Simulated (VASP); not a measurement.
# SiC2F (P6/mmm) in VASP: notebook, part 2 of 2

VASP 6.6.1. Earlier steps stand in the parts before.

## Step 3: Relaxation of cell and atoms, PBE (species swapped into the Na2LiN type (P6/mmm, No. 191))

Input file INCAR:

```
SYSTEM = SiC2F
ALGO     = Fast           ! electronic algorithm
EDIFF    = 1E-6           ! SCF threshold, eV
EDIFFG   = -0.01          ! ionic threshold
ENCUT    = 600            ! plane-wave cutoff, eV
GGA      = PE             ! functional
IBRION   = 2              ! ionic algorithm
ISIF     = 3              ! what is computed and relaxed
ISMEAR   = 0              ! smearing method
LASPH    = .True.         ! aspherical terms in the spheres
LCHARG   = .False.        ! write CHGCAR
LREAL    = .False.        ! projectors in reciprocal space
LWAVE    = .False.        ! write WAVECAR
NELM     = 100            ! most SCF steps
NSW      = 100            ! ionic steps
PREC     = Accurate       ! precision mode
SIGMA    = 0.1            ! smearing width, eV
```

Input file KPOINTS:

```
k-points
0
Gamma
  12 12 12
  0 0 0
```

Input file POSCAR:

```
SiC2F
1.0
    3.7723390500      0.0000000000      0.0000000000
   -1.8861695200      3.2669414500      0.0000000000
    0.0000000000      0.0000000000      3.9609558500
Si C F
1 2 1
Direct
    0.0000000000      0.0000000000      0.5000000000
    0.3333333300      0.6666666700      0.0000000000
    0.6666666700      0.3333333300      0.0000000000
    0.0000000000      0.0000000000      0.0000000000
```

Potentials or basis: VASP PAW PBE potentials, release 64 (Si, C, F).

On the command line:

```console
$ cat potpaw_PBE.64/Si/POTCAR potpaw_PBE.64/C/POTCAR potpaw_PBE.64/F/POTCAR > POTCAR
$ mpirun -np 1 vasp_std > vasp.out
```

OUTCAR:

```text
SYSTEM = SiC2F
   EDIFF = 1E-6
   EDIFFG = -0.01
   ENCUT = 600
   GGA = PE
   IBRION = 2
   ISIF = 3
   ISMEAR = 0
   LASPH = .True.
   LREAL = .False.
   NELM = 100
   NSW = 100
   PREC = Accurate

 ion  position               nearest neighbor table
   1  0.000  0.000  0.500-   4 1.98   4 1.98
   2  0.333  0.667  0.000-
   3  0.667  0.333  0.000-
   4  0.000  0.000  0.000-   1 1.98   1 1.98

  LATTYP: Found a hexagonal cell.
 ALAT       =     3.7723390500
 C/A-ratio  =     1.0499999596

  Lattice vectors:

 A1 = (   3.7723390500,   0.0000000000,   0.0000000000)
 A2 = (  -1.8861695200,   3.2669414500,   0.0000000000)
 A3 = (   0.0000000000,   0.0000000000,   3.9609558500)

Analysis of symmetry for initial positions (statically):
=====================================================================
 Subroutine PRICEL returns:
 Original cell was already a primitive cell.

 Routine SETGRP: Setting up the symmetry group for a
 hexagonal supercell.

 Subroutine GETGRP returns: Found 24 space group operations
 (whereof 24 operations were pure point group operations)
 out of a pool of 24 trial point group operations.

The static configuration has the point symmetry D_6h.

Analysis of symmetry for dynamics (positions and initial velocities):
=====================================================================
 Subroutine PRICEL returns:
 Original cell was already a primitive cell.

 Routine SETGRP: Setting up the symmetry group for a
 hexagonal supercell.

 Subroutine GETGRP returns: Found 24 space group operations
 (whereof 24 operations were pure point group operations)
 out of a pool of 24 trial point group operations.

The dynamic configuration has the point symmetry D_6h.

 Subroutine INISYM returns: Found 24 space group operations
 (whereof 24 operations are pure point group operations),
 and found     1 'primitive' translations

----------------------------------------------------------------------------------------

                                     Primitive cell

  volume of cell :      48.8149

  direct lattice vectors                    reciprocal lattice vectors
     3.772339050  0.000000000  0.000000000     0.265087519  0.153048350  0.000000000
    -1.886169520  3.266941450  0.000000000     0.000000000  0.306096701  0.000000000
     0.000000000  0.000000000  3.960955850     0.000000000  0.000000000  0.252464314

  length of vectors
     3.772339050  3.772339048  3.960955850     0.306096701  0.306096701  0.252464314

  position of ions in fractional coordinates (direct lattice)
     0.000000000  0.000000000  0.500000000
     0.333333330  0.666666670  0.000000000
     0.666666670  0.333333330  0.000000000
     0.000000000  0.000000000  0.000000000

  ion indices of the primitive-cell ions
   primitive index   ion index
                 1           1
                 2           2
                 3           3
                 4           4

----------------------------------------------------------------------------------------
[... 61 lines left out ...]
   PREC   = accura    normal or accurate (medium, high low for compatibility)
   ISTART =      0    job   : 0-new  1-cont  2-samecut
   ICHARG =      2    charge: 1-file 2-atom 10-const
   ISPIN  =      1    spin polarized calculation?
   LNONCOLLINEAR =      F non collinear calculations
   LSORBIT =      F    spin-orbit coupling
   LASPH  =      T    aspherical Exc in radial PAW
   ENCUT  =  600.0 eV  44.10 Ry    6.64 a.u.   7.53  7.53  7.91*2*pi/ulx,y,z
   NELM   =    100;   NELMIN=  2; NELMDL= -5     # of ELM steps
   EDIFF  = 0.1E-05   stopping-criterion for ELM
   LREAL  =      F    real-space projection
   EDIFFG = -.1E-01   stopping-criterion for IOM
   NSW    =    100    number of steps for IOM
   IBRION =      2    ionic relax: 0-MD 1-quasi-New 2-CG
   NFREE  =      1    steps in history (QN), initial steepest desc. (CG)
   ISIF   =      3    stress and relaxation
   ISYM   =      2    0-nonsym 1-usesym 2-fastsym
   POTIM  = 0.5000    time-step for ionic-motion
   TEBEG  =    0.0;   TEEND  =   0.0 temperature during run
   PSTRESS=    0.0 pullay stress
   NELECT =      19.0000    total number of electrons
   NUPDOWN=      -1.0000    fix difference up-down
   EMIN   =  10.00;   EMAX   =-10.00  energy-range for DOS
   EFERMI =   0.00;   METHOD = LEGACY
   ISMEAR =     0;   SIGMA  =   0.10  broadening in eV -4-tet -1-fermi 0-gaus
   EFERMI_NEDOS =   21; number of points for ismear=-14 and -15
   IALGO  =     68    algorithm
   IMIX   =      4    mixing-type and parameters
     AMIX     =   0.40;   BMIX     =  1.00
     AMIX_MAG =   1.60;   BMIX_MAG =  1.00
  volume/ion in A,a.u.               =      12.20        82.35
  Fermi-wavevector in a.u.,A,eV,Ry     =   1.195296  2.258781 19.439075  1.428732
  Thomas-Fermi vector in A             =   2.331265
   LORBIT       =      0    0 simple, 1 ext, 2 COOP (PROOUT), +10 PAW based schemes
   GGA     = PE    functional components
   LHFCALC =     F    Hartree Fock is set to
   AEXX    =    0.0000 exact exchange contribution
   IVDW    =     0    specifies the selected vdW correction
   LEPSILON=     F    determine dielectric tensor
   LRPA    =     F    only Hartree local field effects (RPA)
 conjugate gradient relaxation of ions
 non-spin polarized calculation
 RMM-DIIS sequential band-by-band and
 Gauss-broadening in eV      SIGMA  =   0.10
  energy-cutoff  :      600.00
  volume of cell :       48.81
 maximum number of plane-waves:      1670
   NGX = 15   NGY = 15   NGZ = 15

--------------------------------------- Ionic step        1  -------------------------------------------

 number of electron      19.0000003 magnetization

 Free energy of the ion-electron system (eV)
  ---------------------------------------------------
  ext. energy  EPLUGINS =         0.00000000
  ---------------------------------------------------
  free energy    TOTEN  =       -15.83197350 eV

  energy without entropy =      -15.82275976  energy(sigma->0) =      -15.82736663

------------------------ aborting loop because EDIFF is reached ----------------------------------------

  FORCE on cell =-STRESS in cart. coord.  units (eV):
  Direction    XX          YY          ZZ          XY          YZ          ZX
  --------------------------------------------------------------------------------------
  -------------------------------------------------------------------------------------
  Total       -0.5370340     -0.5370340     -0.5207140     -0.0000000      0.0000000      0.0000000
  in kB      -17.6262663    -17.6262664    -17.0906191     -0.0000000      0.0000000      0.0000000
  external PRESSURE =     -17.4477173 kB  Pullay stress =       0.0000000 kB
[... 139 lines left out ...]
--------------------------------------- Ionic step        5  -------------------------------------------

 number of electron      19.0000000 magnetization

 Free energy of the ion-electron system (eV)
  ---------------------------------------------------
  ext. energy  EPLUGINS =         0.00000000
  ---------------------------------------------------
  free energy    TOTEN  =       -15.83809411 eV

  energy without entropy =      -15.82861366  energy(sigma->0) =      -15.83335389

 E-fermi :   4.8777     XC(G=0): -10.5516

 val. band max:        4.8648223902   @ k =   0.3333   0.0833   0.5000
 cond. band min:       4.8867534781   @ k =   0.4167   0.0833   0.2500
 fundamental gap:      0.0219310879
 Fermi energy:         4.8776600076

 k-point     1 :       0.0000    0.0000    0.0000
  band No.  band energies     occupation
      1     -20.6243      2.00000
      2      -6.8865      2.00000
      3      -4.1652      2.00000
      4      -2.1991      2.00000
      5      -2.1991      2.00000
      6      -0.4767      2.00000
      7       0.3609      2.00000
      8       2.3048      2.00000
      9       2.3048      2.00000
     10       3.3456      2.00000
     11       7.3734      0.00000
     12       8.0582      0.00000
     13       8.0582      0.00000
[... 354 lines left out ...]
  band No.  band energies     occupation
      1     -20.5278      2.00000
      2      -7.1347      2.00000
      3      -4.0811      2.00000
      4      -3.3199      2.00000
      5      -2.9559      2.00000
      6      -0.2090      2.00000
      7       0.7919      2.00000
      8       3.2028      2.00000
      9       3.8272      2.00000
     10       5.3182      0.00000
     11       5.9021      0.00000
     12       6.6695      0.00000
     13       7.8999      0.00000

 [... further k-points ...]

------------------------ aborting loop because EDIFF is reached ----------------------------------------

  FORCE on cell =-STRESS in cart. coord.  units (eV):
  Direction    XX          YY          ZZ          XY          YZ          ZX
  --------------------------------------------------------------------------------------
  -------------------------------------------------------------------------------------
  Total        0.0018395      0.0018395      0.0024081      0.0000000      0.0000000      0.0000000
  in kB        0.0617639      0.0617639      0.0808552      0.0000000      0.0000000      0.0000000
  external PRESSURE =       0.0681277 kB  Pullay stress =       0.0000000 kB
[... 19 lines left out ...]
  FREE ENERGIE OF THE ION-ELECTRON SYSTEM (eV)
  ---------------------------------------------------
  free  energy   TOTEN  =       -15.8380941145 eV

  energy  without entropy=      -15.8286136574  energy(sigma->0) =      -15.83335389

 reached required accuracy - stopping structural energy minimisation
```

Wall time 1.7 min (1 thread of Intel Xeon 6975P-C (Granite Rapids), shared host); peak memory 0.25 GiB.

What came out:

```
Free energy                            : -15.8381 eV
Relaxed volume                         : 11.93 Å³/atom
Relaxed cell                           : a = 3.740 Å, b = 3.740 Å, c = 3.939 Å, α = 90.00°, β = 90.00°, γ = 120.00°
Space group after relaxing (to 0.05 Å) : P6/mmm (No. 191)
Energy gained by relaxing              : 1.5 meV/atom
Ionic steps                            : 5
Pressure after relaxing                : 0.0 GPa
Band gap on the k mesh                 : none (metal or under the smearing width)
```

The path:
```csv
step,energy change (eV),largest force (eV/Å),pressure (GPa),volume (Å³)
1,0.0000,0.0000,-1.74,48.81
2,-0.0059,0.0000,-0.25,47.88
3,-0.0060,0.0000,0.00,47.73
4,-0.0061,0.0000,0.01,47.73
5,-0.0061,0.0000,0.01,47.72
```

Final structure:
```cif
data_structure
_symmetry_space_group_name_H-M 'P 1'
_symmetry_Int_Tables_number 1
_cell_length_a 3.7400
_cell_length_b 3.7400
_cell_length_c 3.9392
_cell_angle_alpha 90.000
_cell_angle_beta 90.000
_cell_angle_gamma 120.000
_cell_volume 47.72
loop_
_atom_site_label
_atom_site_type_symbol
_atom_site_fract_x
_atom_site_fract_y
_atom_site_fract_z
_atom_site_occupancy
Si1 Si 0.00000 0.00000 0.50000 1
C1 C 0.33333 0.66667 0.00000 1
C2 C 0.66667 0.33333 0.00000 1
F1 F 0.00000 0.00000 0.00000 1
```

Levels at points of the mesh, in eV from the Fermi level:
| k point | band 6 | band 7 | band 8 | band 9 | band 10 | band 11 | band 12 | band 13 |
| --- | --- | --- | --- | --- | --- | --- | --- | --- |
| (0.00, 0.00, 0.00) | -5.35 | -4.52 | -2.57 | -2.57 | -1.53 | 2.50 | 3.18 | 3.18 |
| (0.50, 0.00, 0.00) | -4.63 | -3.85 | -1.33 | -0.61 | 0.18 | 0.63 | 0.93 | 3.26 |
| (0.00, 0.00, 0.50) | -4.38 | -4.25 | -2.40 | -2.40 | 1.08 | 1.92 | 2.75 | 2.75 |
| (0.50, 0.00, 0.50) | -4.32 | -3.78 | -2.39 | -0.41 | 0.41 | 0.57 | 1.43 | 4.34 |

Caveat: an odd number of electrons without spin polarisation forces a metal; a magnetic or distorted state may lie lower.

## Step 4: Single point, PBE (species swapped into the Na2LiN type (P6/mmm, No. 191))

Input file INCAR:

```
SYSTEM = SiC2F
  PREC = Accurate
  ENCUT = 520
  EDIFF = 1E-6
  ISMEAR = 0
  SIGMA = 0.1
  LREAL = .False.
  LASPH = .True.
  NELM = 100
  ALGO = Fast
  ISIF = 2
  LWAVE = .False.
  LCHARG = .False.
  GGA = PE
  NBANDS = 18
```

Input file KPOINTS:

```
Automatic mesh
0
Gamma
  6 6 4
  0 0 0
```

POSCAR is that of step 3.

Potentials or basis: VASP PAW PBE potentials, release 64 (Si, C, F).

On the command line:

```console
$ cat potpaw_PBE.64/Si/POTCAR potpaw_PBE.64/C/POTCAR potpaw_PBE.64/F/POTCAR > POTCAR
$ mpirun -np 1 vasp_std > vasp.out
```

OUTCAR:

```text
SYSTEM = SiC2F
   PREC = Accurate
   ENCUT = 520
   EDIFF = 1E-6
   ISMEAR = 0
   LREAL = .False.
   LASPH = .True.
   NELM = 100
   ISIF = 2
   GGA = PE

 ion  position               nearest neighbor table
   1  0.000  0.000  0.500-   4 1.98   4 1.98
   2  0.333  0.667  0.000-
   3  0.667  0.333  0.000-
   4  0.000  0.000  0.000-   1 1.98   1 1.98

  LATTYP: Found a hexagonal cell.
 ALAT       =     3.7723390500
 C/A-ratio  =     1.0499999596

  Lattice vectors:

 A1 = (   3.7723390500,   0.0000000000,   0.0000000000)
 A2 = (  -1.8861695200,   3.2669414500,   0.0000000000)
 A3 = (   0.0000000000,   0.0000000000,   3.9609558500)

Analysis of symmetry for initial positions (statically):
=====================================================================
 Subroutine PRICEL returns:
 Original cell was already a primitive cell.

 Routine SETGRP: Setting up the symmetry group for a
 hexagonal supercell.

[... 165 lines left out ...]
  free energy    TOTEN  =       -15.86900565 eV

  energy without entropy =      -15.86718731  energy(sigma->0) =      -15.86809648

 E-fermi :   4.6288     XC(G=0): -10.4484

 val. band max:        4.2895127175   @ k =   0.5000  -0.0000   0.5000
 cond. band min:       4.7188782082   @ k =   0.5000  -0.0000   0.2500
 fundamental gap:      0.4293654907
 Fermi energy:         4.6287781697

 k-point     1 :       0.0000    0.0000    0.0000
  band No.  band energies     occupation
      1     -20.6719      2.00000
      2      -6.9737      2.00000
      3      -4.2290      2.00000
      4      -2.2486      2.00000
      5      -2.2486      2.00000
      6      -0.7422      2.00000
[... 418 lines left out ...]
      5       0.3105      2.00000
      6       0.3105      2.00000
[... 10 lines left out ...]
     17      16.4435      0.00000
     18      16.4441      0.00000

------------------------ aborting loop because EDIFF is reached ----------------------------------------

  FORCE on cell =-STRESS in cart. coord.  units (eV):
  Direction    XX          YY          ZZ          XY          YZ          ZX
  --------------------------------------------------------------------------------------
  -------------------------------------------------------------------------------------
  Total       -0.5671866     -0.5671866     -1.0319624     -0.0000000      0.0000000      0.0000000
  in kB      -18.6159178    -18.6159178    -33.8705616     -0.0000000      0.0000000      0.0000000
  external PRESSURE =     -23.7007991 kB  Pullay stress =       0.0000000 kB

 VOLUME and BASIS-vectors are now :
 -----------------------------------------------------------------------------
  energy-cutoff  :      520.00
  volume of cell :       48.81
      direct lattice vectors                 reciprocal lattice vectors
     3.772339050  0.000000000  0.000000000     0.265087519  0.153048350  0.000000000
    -1.886169520  3.266941450  0.000000000     0.000000000  0.306096701  0.000000000
     0.000000000  0.000000000  3.960955850     0.000000000  0.000000000  0.252464314

 POSITION                                       TOTAL-FORCE (eV/Angst)
 -----------------------------------------------------------------------------------
      0.00000      0.00000      1.98048        -0.000000      0.000000      0.000000
     -0.00000      2.17796      0.00000        -0.000000     -0.000000      0.000000
      1.88617      1.08898      0.00000         0.000000      0.000000      0.000000
      0.00000      0.00000      0.00000         0.000000      0.000000      0.000000
 -----------------------------------------------------------------------------------
    total drift:                               -0.000000     -0.000000     -0.000000

  FREE ENERGIE OF THE ION-ELECTRON SYSTEM (eV)
  ---------------------------------------------------
  free  energy   TOTEN  =       -15.8690056542 eV

  energy  without entropy=      -15.8671873128  energy(sigma->0) =      -15.86809648
```

OSZICAR:

```text
N       E                     dE             d eps       ncg     rms          rms(c)
DAV:   1     0.527870560849E+02    0.52787E+02   -0.85206E+03   756   0.923E+02
DAV:   2    -0.137853597887E+02   -0.66572E+02   -0.62732E+02  1040   0.173E+02
DAV:   3    -0.166012942672E+02   -0.28159E+01   -0.27792E+01   874   0.327E+01
DAV:   4    -0.166188177722E+02   -0.17524E-01   -0.17513E-01   866   0.299E+00
DAV:   5    -0.166189351150E+02   -0.11734E-03   -0.11733E-03   898   0.244E-01    0.538E+00
RMM:   6    -0.159035714148E+02    0.71536E+00   -0.19350E+00   763   0.833E+00    0.184E+00
RMM:   7    -0.158699419773E+02    0.33629E-01   -0.13323E-01   780   0.216E+00    0.101E+00
RMM:   8    -0.158683190296E+02    0.16229E-02   -0.22444E-02   818   0.829E-01    0.506E-01
RMM:   9    -0.158689262295E+02   -0.60720E-03   -0.76285E-03   814   0.565E-01    0.735E-02
RMM:  10    -0.158690045463E+02   -0.78317E-04   -0.80622E-04   857   0.201E-01    0.356E-02
RMM:  11    -0.158690049461E+02   -0.39974E-06   -0.14606E-04   866   0.828E-02    0.900E-03
RMM:  12    -0.158690059546E+02   -0.10086E-05   -0.24081E-05   862   0.343E-02    0.500E-03
RMM:  13    -0.158690056542E+02    0.30045E-06   -0.46400E-06   734   0.141E-02
   1 F= -.15869006E+02 E0= -.15868096E+02  d E =-.181834E-02
```

Run time: 7 s. Hardware: 1 thread of Intel Xeon 6975P-C (Granite Rapids), shared host; peak memory 0.15 GiB.

Results:

* Free energy: -15.8690 eV
* Pressure: -2.4 GPa
* Band gap on the k mesh: none (metal or under the smearing width)

Stress tensor (GPa, compression positive):
```
-1.86  0.00  0.00
 0.00 -1.86  0.00
 0.00  0.00 -3.39
```

Levels at points of the mesh, in eV from the Fermi level:
```tsv
k point	band 5	band 6	band 7	band 8	band 9	band 10	band 11	band 12	band 13	band 14
(0.00, 0.00, 0.00)	-6.88	-5.37	-4.56	-2.41	-2.41	-1.43	2.51	3.08	3.08	5.79
(0.50, 0.00, 0.00)	-7.80	-4.71	-3.79	-1.20	-0.55	0.18	0.70	0.95	3.17	4.26
(0.00, 0.00, 0.50)	-6.76	-4.42	-4.15	-2.23	-2.23	1.03	1.94	2.64	2.64	4.43
(0.50, 0.00, 0.50)	-7.64	-4.18	-3.73	-2.37	-0.34	0.41	0.57	1.38	4.23	4.30
```

Caveat: the k mesh is coarse (spacing up to 0.40 Å⁻¹), so the values aren't converged; an odd number of electrons without spin polarisation forces a metal; a magnetic or distorted state may lie lower.

## Step 5: The runs side by side

| task | cell | k mesh | cutoff (eV) | mesh quality | gap on the mesh (eV) | pressure (GPa) |
| --- | --- | --- | --- | --- | --- | --- |
| single point | species swapped into the Na2LiN type (P6/mmm, No. 191) | 12 × 12 × 12 | 520 | not flagged | none | 0.0 |
| relaxation of cell and atoms | relaxed from: species swapped into the Na2LiN type (P6/mmm, No. 191) | 12 × 12 × 12 | 600 | not flagged | none | 0.0 |
| single point | species swapped into the Na2LiN type (P6/mmm, No. 191) | 6 × 6 × 4 | 520 | coarse | none | -2.4 |

Alike in all rows: level PBE; potentials or basis VASP PAW PBE potentials, release 64 (Si, C, F); no spin polarisation; smearing gaussian 0.1 eV.

Caveats: some runs use coarse meshes; an odd number of electrons without spin polarisation forces a metal; a magnetic or distorted state may lie lower.

Total energies depend on the potentials used, so only differences within one code and one set of settings carry meaning.
